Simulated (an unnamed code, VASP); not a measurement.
# Cross-check of Zr (Zr strained to the junction's net) between VASP and the unnamed code

Wanted: the spread between two codes on one cell, functional and k mesh. The structure shown is the end of the unnamed-code relaxation below.

Calculated with the unnamed code; plane waves, with VASP 6.6.1 beside it; PBE.

## Step 1: The starting structure

The structure is hexagonal, space group P6_3/mmc (No. 194). The conventional cell has a = 3.302 Å, b = 3.302 Å, c = 5.089 Å, α = 90.00°, β = 90.00°, γ = 120.00°. Zr has 12 Zr at 3.18 to 3.30 Å nearest.

Structure file:

```cif
data_structure
_symmetry_space_group_name_H-M 'P6_3/mmc'
_symmetry_Int_Tables_number 194
_cell_length_a 3.3020
_cell_length_b 3.3020
_cell_length_c 5.0893
_cell_angle_alpha 90.000
_cell_angle_beta 90.000
_cell_angle_gamma 120.000
_cell_volume 48.06
loop_
_atom_site_label
_atom_site_type_symbol
_atom_site_symmetry_multiplicity
_atom_site_Wyckoff_symbol
_atom_site_fract_x
_atom_site_fract_y
_atom_site_fract_z
_atom_site_occupancy
Zr1 Zr 2 d 0.33333 0.66667 0.75000 1
```

## Step 2: unnamed code: relaxation, PBE

The unnamed code runs on its default PAW (the set named soft_2) files.

This run makes the geometry at which the two programs are then compared.

Contents of input.yaml:

```yaml
crystal:
  lattice:
    - [3.302, 0.0, 0.0]
    - [-1.651, 2.8596158833, 0.0]
    - [0.0, 0.0, 5.0893287926]
  atoms:
    - { symbol: Zr, position: [0.0, 0.0, 0.0] }
    - { symbol: Zr, position: [0.3333333333, 0.6666666667, 0.5] }
kpoints:
  mp_grid: { grid: [12, 12, 6] }
scf:
  occupations: { method: fermi_dirac, width: 0.1 }
  max_iter: 150
hamiltonian:
  xc: pbe
relax:
  f_tol: 0.01
  max_steps: 40
  cell: { fix: [a, b, angles] }
```

The run is started by

```sh
dft run input.yaml --threads 4 --pin off --max-ram 12288MiB --backend cpu --events-out ev --progress --plain --runs-dir out
```

Numbers of over 12 decimals in the logs are rounded to 6 here.

Output:

```text
Engine: dft, aarch64-unknown-linux-gnu
Pseudopotentials: kind: paw
Pseudopotential: Zr, paw, valence charge 12, recommended cutoff 420 eV (normal), Zr.paw
Functional definition: PBE
  parameter kappa = 0.804
  parameter beta = 0.066725
  exchange = pbe_x(kappa = kappa, mu = beta*pi^2/3)
  correlation = pbe_c(beta = beta)
Crystal: 2 atoms, lattice volume = 48.056 Å³
Basis set: ecut = 420 eV, 953 PW (Γ), exchange–correlation on 48×48×72 points (8 copies of the dense FFT grid, shifted against one another)
Bands: 16, of which v1, the nominal top of the filled ones, is band 12 counted from 1 (11 counted from 0)
Symmetry: 24 space group operations
Space group: P63/mmc (ITA 194), of the structure as read, at distance tolerance 3.6e-5 Å
k-points: 76 of 864
Non-local potential: Zr, projectors of the file, l = 0: 3, l = 1: 2, l = 2: 2, l = 3: 2
PAW form: soft (Blöchl's): semilocal exchange-correlation on the pseudo side does not see the compensation charge
PAW one-centre angular grid: Zr, 590 points (default); XC on 64 Gauss nodes
Initial density: superposition of atomic densities (neutral atoms: chi_scale 0, normalization atom), corrected by the library's trained network
Initial wavefunctions: pseudopotential atomic-orbital guess
Functional: x = pbe(κ = 0.804, μ = 0.219515), c = pbe(β = 0.066725)
SCF iter   1: F=—  HF=-8367.684477 eV  |F-HF|=—  |Δ(HF+E_count)|=         —  Δρ=3.05e-3  dr2=2.27e-3  ethr=1.77e-3  ⟨swp⟩=5.0  Hψ=11333  notcnv=0
automatic band count: the SCF goes on with 20 bands, as 16 were too few: the levels above may hold too much charge
preconditioner: auto → none  [metal: Δε(μ)=0.020 eV  Ē_g=4.774 eV  σ=0.100 eV  W_gap=0.05  n_scr=8 (ndim 8)  ℏωp=15.2 eV  f_vac=0.000  D(μ)=2.07/eV (n_scr^D=22)  sad-step TF]
SCF iter   2: F=—  HF=-8367.683424 eV  |F-HF|=—  |Δ(HF+E_count)|=   1.05e-3  Δρ=1.80e-3  dr2=8.46e-4  ethr=9.44e-6  ⟨swp⟩=2.7  Hψ=2876  notcnv=0
SCF iter   3: F=—  HF=-8367.683647 eV  |F-HF|=—  |Δ(HF+E_count)|=   2.23e-4  Δρ=2.88e-4  dr2=1.85e-5  ethr=3.53e-6  ⟨swp⟩=2.9  Hψ=2381  notcnv=0
SCF iter   4: F=—  HF=-8367.683634 eV  |F-HF|=—  |Δ(HF+E_count)|=   1.29e-5  Δρ=7.69e-5  dr2=1.04e-6  ethr=7.69e-8  ⟨swp⟩=2.9  Hψ=2501  notcnv=0
iter 5 did not close the SCF: its close was put off for the readings that it lacked (scf_convergence_deferred on its scf_iter line)
SCF iter   5: F=-8367.683634 eV  HF=-8367.683634 eV  |F-HF|=1.76e-9  |Δ(HF+E_count)|=   8.84e-8  Δρ=1.47e-5  dr2=4.63e-8  ethr=4.35e-9  ⟨swp⟩=1.9  Hψ=1803  notcnv=0
SCF iter   6: F=-8367.683634 eV  HF=-8367.683634 eV  |F-HF|=2.18e-11  |Δ(HF+E_count)|=   6.29e-9  Δρ=1.19e-6  dr2=2.43e-10  ethr=1.93e-10  ⟨swp⟩=2.0  Hψ=4785  notcnv=0
SCF 1 converged in 6 iterations: F = -8367.683634 eV  dr2 = 2.43e-10
  greatest PAW one-centre occupation: 0.996 electrons in one spin orbital (limit 2), on the Zr atom at site 1 (counted from 0), in its partial waves of l = 0
relax step   1: F+E_penalty+E_count = -8367.68363402 eV  Δ(F+E_penalty+E_count) = +0.000e0 eV  max|allowed force component| = 1.087e-16 eV/Å  Δτ_max = 0.0000 Å  P = -2.161 GPa  Ω = 48.056 Å³  fix = [a, b, alpha, beta, gamma]  reactions: a -3.251, b -3.251 GPa  (6 SCF iters, dr2 threshold 1.00e-7 eV, accepted)
Bands: 20, of which v1, the nominal top of the filled ones, is band 12 counted from 1 (11 counted from 0)
Initial density: handed on by an earlier stage of this run
Initial wavefunctions: pseudopotential atomic-orbital guess (no wavefunctions were taken with the density)
iter 1 solved again at ethr=5.78e-8 eV; its pass at ethr=3.10e-3 eV (dr2=1.39e-5 eV) is discarded
SCF iter   1: F=—  HF=-8367.683643 eV  |F-HF|=—  |Δ(HF+E_count)|=         —  Δρ=1.18e-6  dr2=2.64e-10  ethr=5.78e-8  ⟨swp⟩=3.6  Hψ=10353  notcnv=0
eigensolver tolerance schedule: the retry pair's looser diagonalisation over-reported the residual by 52524.37 of it (diagonalisation noise at 47.50 of the residual, at the tolerance the schedule requests for it); recorded, not acted on — ethr = c·dr2/N_el stays at c = 1.0e-1
preconditioner: auto → none  [metal: Δε(μ)=0.027 eV  Ē_g=4.776 eV  σ=0.100 eV  W_gap=0.07  n_scr=8 (ndim 8)  ℏωp=15.2 eV  f_vac=0.000  D(μ)=2.09/eV (n_scr^D=22)]
SCF iter   2: F=—  HF=-8367.683634 eV  |F-HF|=—  |Δ(HF+E_count)|=   8.82e-6  Δρ=5.57e-7  dr2=3.98e-11  ethr=1.10e-12  ⟨swp⟩=2.9  Hψ=3007  notcnv=0
iter 3 did not close the SCF: its close was put off for the readings that it lacked (scf_convergence_deferred on its scf_iter line)
SCF iter   3: F=-8367.683634 eV  HF=-8367.683634 eV  |F-HF|=7.28e-12  |Δ(HF+E_count)|=  2.00e-11  Δρ=1.18e-7  dr2=1.67e-12  ethr=1.00e-12  ⟨swp⟩=1.0  Hψ=1520  notcnv=0
iter 4 did not close the SCF: its close was put off for the readings that it lacked (scf_convergence_deferred on its scf_iter line)
SCF iter   4: F=-8367.683634 eV  HF=-8367.683634 eV  |F-HF|=3.64e-12  |Δ(HF+E_count)|=  5.46e-12  Δρ=1.68e-8  dr2=5.46e-14  ethr=1.00e-12  ⟨swp⟩=1.0  Hψ=1520  notcnv=0
iter 5 did not close the SCF: its close was put off for the readings that it lacked (scf_convergence_deferred on its scf_iter line)
SCF iter   5: F=-8367.683634 eV  HF=-8367.683634 eV  |F-HF|=0.00e0  |Δ(HF+E_count)|=    0.00e0  Δρ=1.45e-9  dr2=4.58e-16  ethr=1.00e-12  ⟨swp⟩=1.0  Hψ=1520  notcnv=0
iter 6 did not close the SCF: its close was put off for the readings that it lacked (scf_convergence_deferred on its scf_iter line)
SCF iter   6: F=-8367.683634 eV  HF=-8367.683634 eV  |F-HF|=1.82e-12  |Δ(HF+E_count)|=    0.00e0  Δρ=3.07e-10  dr2=1.16e-17  ethr=1.00e-12  ⟨swp⟩=1.0  Hψ=1520  notcnv=0
SCF iter   7: F=-8367.683634 eV  HF=-8367.683634 eV  |F-HF|=0.00e0  |Δ(HF+E_count)|=    0.00e0  Δρ=1.24e-10  dr2=2.53e-18  ethr=1.00e-12  ⟨swp⟩=2.0  Hψ=3609  notcnv=0
SCF 2 converged in 7 iterations: F = -8367.683634 eV  dr2 = 2.53e-18
relax step   2: F+E_penalty+E_count = -8367.68363402 eV  Δ(F+E_penalty+E_count) = -3.638e-11 eV  max|allowed force component| = 7.633e-17 eV/Å  Δτ_max = 0.0000 Å  P = -2.161 GPa  Ω = 48.056 Å³  fix = [a, b, alpha, beta, gamma]  reactions: a -3.251, b -3.251 GPa  stress off target by 1.84e-2 GPa on what of the cell is left free  SCF on the basis re-selected at this cell (its energy is not comparable with the rows above)  (7 SCF iters)
basis re-selected at this cell: Δ(F+E_penalty+E_count) = -3.638e-11 eV, ΔP = -0.000 GPa vs the last step (what re-selecting the basis moved, of the pressure what is left beyond the Pulay correction that the steps carried, after the strain that the cell walked since its last selection, with what the two solves' SCF thresholds leave and, on support functions, any second-order correction that the steps lacked; it is no  [...]
SCF converged after 7 iterations
Free energy (F): -8367.683634 eV
Harris-Foulkes:  -8367.683634 eV  (|F-HF|=0.00e0)
Internal energy: -8367.612872 eV  (E = F + TS)
E sigma→0 (E₀):  -8367.648253 eV
Entropy (-TS):   -0.070762 eV (-35.381 meV/atom)
Fermi energy:    13.485713 eV
--- Per-component energies (eV) ---
  E_band       = -206.733293
  E_kinetic    = 663.501013
  E_local      = -1284.626078  (includes V_loc(G=0)·N_el)
  E_nonlocal   = 160.854632
  E_hartree    = 397.474035
  E_xc         = -322.269495
  E_vxc        = -380.437077  (∫ρ·V_xc dr)
  E_paw        = -5908.125120  (= ΣΔE_a)
  E_vpaw       = -160.973901  (= ΣTr[D̂ρ^β])
  E_aug_tail   = 0.000049  (compensation charges beyond the density's cutoff)
  E_ewald      = -2074.421908
  E_smearing   = -0.070762  (= −TS)
  E_closure    = 0.000000  (closes the sum)
  Σ components = -8367.683634   (vs F -8367.683634, Δ=0.00e0)
--- Forces (eV/Å), atoms counted from 1 ---
  atom   1  Zr     0.00000000     0.00000000     0.00000000
  atom   2  Zr     0.00000000    -0.00000000     0.00000000
  max |Σ_I F_I| component: 5.55e-17 eV/Å
--- Stress (GPa, compression-positive) ---
       -3.250850       0.000000       0.000000
        0.000000      -3.250850       0.000000
        0.000000       0.000000       0.018387
  P = ⅓ Tr σ = -2.1611 GPa (-21.611 kbar)
--- Relaxed structure (1 steps of the walk, 1 accepted, 1 SCFs on fresh bases) ---
  F+E_penalty+E_count = -8367.68363402 eV   max|allowed force component| = 7.633e-17 eV/Å   (the final SCF, on the basis selected at the relaxed cell)
  cell:  # Å, volume = 48.0557 Å³
    - [3.302000, 0.0, 0.0]
    - [-1.651000, 2.859616, 0.0]
    - [0.0, 0.0, 5.0893287926]
  atoms:
    - { symbol: Zr, position: [9.25185853962003e-18, -5.08852219630634e-17, 0.0] }
    - { symbol: Zr, position: [0.333333, 0.666667, 0.500000] }
```

Elapsed: 1.5 s, on 4 threads of Arm Neoverse V2, shared host; peak memory 0.41 GiB.

## Step 3: VASP: single point, PBE

The same cell, functional, mesh and smearing now go to VASP, with its own data sets.

Lines of VASP's logs that name or quote its potential files are left out.

Contents of INCAR:

```
SYSTEM = Zr
PREC = Accurate
ENCUT = 500
EDIFF = 1E-06
NELM = 120
ISMEAR = -1
SIGMA = 0.1
LREAL = .FALSE.
ALGO = Normal
GGA = PE
NBANDS = 18
LASPH = .TRUE.
LORBIT = 11
LWAVE = .FALSE.
LCHARG = .FALSE.
ISIF = 2
GGA_COMPAT = .FALSE.
KPAR = 2
```

Contents of POSCAR:

```
Zr
1.0
    3.3020000000      0.0000000000      0.0000000000
   -1.6510000000      2.8596158833      0.0000000000
    0.0000000000      0.0000000000      5.0893287926
Zr
2
Direct
    0.0000000000      0.0000000000      0.0000000000
    0.3333333333      0.6666666667      0.5000000000
```

Contents of KPOINTS:

```
Automatic mesh
0
Gamma
12 12 6
0 0 0
```

PAW data sets: Zr_sv (PBE family, release 64).

The run is started by

```sh
mpirun -np 2 vasp_std
```

Output:

```text
[banner, memory and clock lines left out]
running    2 mpi-ranks, on    1 nodes
 distrk:  each k-point on    1 cores,    2 groups
 distr:  one band on    1 cores,    1 groups

 POSCAR found type information on POSCAR Zr
 POSCAR found :  1 types and       2 ions
 LDA part: xc-table for (Slater+PW92), standard interpolation
 POSCAR, INCAR and KPOINTS ok, starting setup
 FFT: planning ... GRIDC
 FFT: planning ... GRID_SOFT
 FFT: planning ... GRID
 WAVECAR not read
 entering main loop
       N       E                     dE             d eps       ncg     rms          rms(c)
DAV:   1     0.210567749080E+03    0.21057E+03   -0.13093E+04  2736   0.129E+03
DAV:   2    -0.482424369574E+01   -0.21539E+03   -0.21191E+03  3238   0.369E+02
DAV:   3    -0.175436435891E+02   -0.12719E+02   -0.12609E+02  4912   0.675E+01
DAV:   4    -0.178001454620E+02   -0.25650E+00   -0.25623E+00  3196   0.996E+00
DAV:   5    -0.178093698961E+02   -0.92244E-02   -0.92183E-02  4170   0.126E+00    0.135E+01
DAV:   6    -0.171730562114E+02    0.63631E+00   -0.10156E+00  2946   0.784E+00    0.519E+00
DAV:   7    -0.170481563901E+02    0.12490E+00   -0.63716E-01  3874   0.541E+00    0.113E+00
DAV:   8    -0.170537603495E+02   -0.56040E-02   -0.41999E-02  3588   0.151E+00    0.290E-01
DAV:   9    -0.170539245139E+02   -0.16416E-03   -0.20703E-03  3362   0.423E-01    0.366E-02
DAV:  10    -0.170538729715E+02    0.51542E-04   -0.53643E-05  3680   0.454E-02    0.255E-02
DAV:  11    -0.170538728371E+02    0.13442E-06   -0.11906E-05  3126   0.392E-02    0.419E-03
DAV:  12    -0.170538727608E+02    0.76364E-07   -0.47883E-07  1748   0.496E-03
   1 F= -.17053873E+02 E0= -.17018499E+02  d E =-.707472E-01
```

From OUTCAR (step 3):

```text
ion  position               nearest neighbor table
   1  0.000  0.000  0.000-   2 3.18   2 3.18   2 3.18   2 3.18   2 3.18   2 3.18
   2  0.333  0.667  0.500-   1 3.18   1 3.18   1 3.18   1 3.18   1 3.18   1 3.18

  LATTYP: Found a hexagonal cell.
 ALAT       =     3.3020000000
 C/A-ratio  =     1.5412867331

 Subroutine GETGRP returns: Found 24 space group operations
 (whereof 12 operations were pure point group operations)

The static configuration has the point symmetry D_3h.
 The point group associated with its full space group is D_6h.

 Found     76 irreducible k-points:

   k-points           NKPTS =     76   k-points in BZ     NKDIM =     76   number of bands    NBANDS=     18

   dimension x,y,z NGX =    24 NGY =   24 NGZ =   40
   dimension x,y,z NGXF=    48 NGYF=   48 NGZF=   80

   ENCUT  =  500.0 eV  36.75 Ry    6.06 a.u.   6.02  6.02  9.28*2*pi/ulx,y,z

   NELECT =      24.0000    total number of electrons

 k-points in reciprocal lattice and weights: Automatic mesh
   0.00000000  0.00000000  0.00000000       0.001
   0.08333333  0.00000000  0.00000000       0.007
   0.16666667  0.00000000  0.00000000       0.007
   0.25000000  0.00000000  0.00000000       0.007
   0.33333333 -0.00000000  0.00000000       0.007
   0.41666667  0.00000000  0.00000000       0.007
   0.50000000  0.00000000  0.00000000       0.003
   0.08333333  0.08333333  0.00000000       0.007
   0.16666667  0.08333333  0.00000000       0.014
[...]
0.33333333  0.25000000  0.50000000       0.014
   0.33333333  0.33333333  0.50000000       0.002

 average (electrostatic) potential at core
       1 -75.0741       2 -75.0741

 E-fermi :   8.6317

 k-point     1 :       0.0000    0.0000    0.0000
  band No.  band energies     occupation
    ...
      6     -17.8264      2.00000
      7     -17.8264      2.00000
      8     -17.7910      2.00000
      9       3.0503      2.00000
     10       5.7139      2.00000
     11       9.4441      0.00059
     12       9.4441      0.00059
     13       9.9137      0.00001
     14       9.9705      0.00000
     15      10.1800      0.00000
    ...

 k-point     2 :       0.0833    0.0000    0.0000
  band No.  band energies     occupation
    ...
      6     -17.8659      2.00000
      7     -17.8306      2.00000
      8     -17.8010      2.00000
      9       3.2334      2.00000
     10       5.8738      2.00000
     11       9.0584      0.02766
     12       9.5522      0.00020
     13       9.6119      0.00011
     14      10.0240      0.00000
     15      10.2181      0.00000
    ...

 k-point     3 :       0.1667    0.0000    0.0000
  band No.  band energies     occupation
    ...
      8     -17.8308      2.00000
      9       3.7510      2.00000
     10       6.2815      2.00000
     11       8.4758      1.65253
     12       8.6911      0.71145
     13       9.6887      0.00005
     14       9.9925      0.00000
     15      10.1039      0.00000
     16      10.1459      0.00000
     17      10.6929      0.00000
    ...

  Total       -0.9648419     -0.9648419      0.0150528     -0.0000000      0.0000000     -0.0000000
  in kB      -32.1678060    -32.1678060      0.5018588     -0.0000000      0.0000000     -0.0000000
  external PRESSURE =     -21.2779177 kB  Pullay stress =       0.0000000 kB

  energy-cutoff  :      500.00
  volume of cell :       48.06
      direct lattice vectors                 reciprocal lattice vectors
     3.302000000  0.000000000  0.000000000     0.302846760  0.174848658  0.000000000
    -1.651000000  2.859615883  0.000000000     0.000000000  0.349697316  0.000000000
     0.000000000  0.000000000  5.089328793     0.000000000  0.000000000  0.196489565

 POSITION                                       TOTAL-FORCE (eV/Angst)
 -----------------------------------------------------------------------------------
      0.00000      0.00000      0.00000         0.000000     -0.000000      0.000000
     -0.00000      1.90641      2.54466        -0.000000      0.000000      0.000000
 -----------------------------------------------------------------------------------
    total drift:                                0.000000     -0.000000     -0.000000

  FREE ENERGIE OF THE ION-ELECTRON SYSTEM (eV)
  ---------------------------------------------------
  free  energy   TOTEN  =       -17.0538727608 eV

  energy  without entropy=      -16.9831256072  energy(sigma->0) =      -17.01849918

 total charge
# of ion       s       p       d       tot
------------------------------------------
    1        2.228   5.959   1.594   9.781
    2        2.228   5.959   1.594   9.781
--------------------------------------------------
tot          4.457  11.918   3.189  19.563

[... 3 further parts left out ...]
```

The run ends at a pressure of -2.13 GPa.

## Step 4: Differences

Known differences besides the potentials themselves: the cutoff is 420 eV in the unnamed code and 500 eV in VASP; the unnamed code's pressure holds a Pulay correction, VASP's none. Total energies have different zeros and are not compared.

Both answers:

| quantity | unnamed code | VASP | difference |
| --- | --- | --- | --- |
| pressure (GPa) | -2.16 | -2.13 | -0.03 |

## Step 5: Results

| Item | Value |
| --- | --- |
| difference in pressure (single point, PBE) | -0.033 GPa |

What this shows: The difference in pressure is -0.033 GPa (single point, PBE), within the 1 GPa picked in this series as the mark of a large difference. How closely two codes agree says nothing of how well the functional describes the real material.

[Lines on the potential files, build, host, timing and source positions are cut from VASP's logs without a mark.]

[Logs are printed without paths, hosts, clocks, repeated set-up lines and the standing remarks that a program may print on its own settings, such as how far it seeks lower states.]

[Hosts, paths, dates, database ids (printed as entryN), source tags and the programs' standing remarks are cut or masked in the printed files.]

[VASP runs that did not converge can be left out without a line of their own.]
